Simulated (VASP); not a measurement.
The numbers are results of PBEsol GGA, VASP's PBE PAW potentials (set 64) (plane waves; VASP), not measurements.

Gaps are without spin-orbit coupling.

The volume per atom is 10.84 Å^3/atom. The band gap (over mesh and band path) is 3.32 eV and the smallest direct gap (over mesh and band path) is 3.75 eV. The Hill bulk modulus is 2550 kbar and the Hill shear modulus comes out as 1120 kbar.

**Question.** Which relaxed crystal gives these values?
(A) GeSe, Pnma (62)
(B) ZrO2, Fm-3m (225)
(C) GaSe, P6_3/mmc (194)
(D) PbSe, Fm-3m (225)

**Answer.** B, ZrO2, Fm-3m (225)
